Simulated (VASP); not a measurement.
Level of theory: r2SCAN meta-GGA, VASP's PBE PAW potentials (set 64) (plane waves; VASP).

Input for VASP

INCAR:
```
ISMEAR  =  -5
PREC  =  Accurate
MAGMOM  =  4.1 -0.3
EDIFF  =  1E-7   # SCF stop (eV)
LWAVE  =  .FALSE.
METAGGA  =  R2SCAN
ALGO  =  Normal
ENCUT  =  400
LMIXTAU  =  .TRUE.
LMAXMIX  =  4   # l cut-off of mixed one-centre charges
ISPIN  =  2
LREAL  =  .FALSE.   # projection in real space or not
NELM  =  100
LASPH  =  .TRUE.   # aspherical one-centre terms
NEDOS  =  601   # DOS grid
LORBIT  =  11
SYSTEM  =  MnSb
ISIF  =  2
LCHARG  =  .FALSE.
```

File KPOINTS:
```
kpoints
0
G
11 11 11
```

### KPOINTS_OPT
```
k-points along high-symmetry lines
10
Line-mode
Reciprocal
  0.000000   0.000000   0.000000 ! GAMMA
 -0.500000  -0.500000   0.000000 ! X

 -0.500000  -0.500000   0.000000 ! X
 -0.375000  -0.375000   0.250000 ! U

 -0.375000  -0.000000   0.375000 ! K
  0.000000   0.000000   0.000000 ! GAMMA

  0.000000   0.000000   0.000000 ! GAMMA
 -0.000000   0.000000   0.500000 ! L

 -0.000000   0.000000   0.500000 ! L
 -0.500000  -0.250000   0.250000 ! W

 -0.500000  -0.250000   0.250000 ! W
 -0.500000  -0.500000   0.000000 ! X
```

File POSCAR:
```
MnSb
1
    0.0000000000     3.0966459362     3.0966459362
    3.0966459362     0.0000000000     3.0966459362
    3.0966459362     3.0966459362     0.0000000000
Mn Sb
1 1
Direct
  1.0000000000   1.0000000000   0.0000000000
  0.2500000000   0.2500000000   0.2500000000
```

POTCAR, in this order: Mn_pv Sb (PBE.64 set). Program: vasp_std.

Unless said otherwise, spin-orbit coupling is left out, though it shifts the bands of the heavy elements here.

Problem. Predict the energy per atom (σ→0), cell moment, band gap (over mesh and band path).

Solution. 
| Property | Value |
|---|---|
| energy per atom (σ→0) | -20.173 eV/atom |
| cell moment | 4.00 μB |
| band gap (over mesh and band path) | none (metal, semimetal or under 0.01 eV) |

File OSZICAR:
```
...
DAV:  17    -0.403469279954E+02   -0.13311E-05   -0.26474E-07  4048   0.468E-03    0.158E-03
DAV:  18    -0.403469269218E+02    0.10736E-05   -0.33694E-08  2443   0.172E-03    0.563E-04
DAV:  19    -0.403469273300E+02   -0.40825E-06   -0.67377E-09  1939   0.752E-04    0.466E-04
DAV:  20    -0.403469272249E+02    0.10515E-06   -0.30067E-09  2037   0.528E-04    0.139E-04
DAV:  21    -0.403469272653E+02   -0.40424E-07   -0.57203E-10  1862   0.261E-04
   1 F= -.40346927E+02 E0= -.40346927E+02  d E =0.000000E+00  mag=     4.0000
       N       E                     dE             ncg
       N       E                     dE             ncg
```

The structure was generated: MnSb was put into the zinc blende type (F-43m), which need not be its known phase. It was relaxed first, which changed the volume by -10 %.
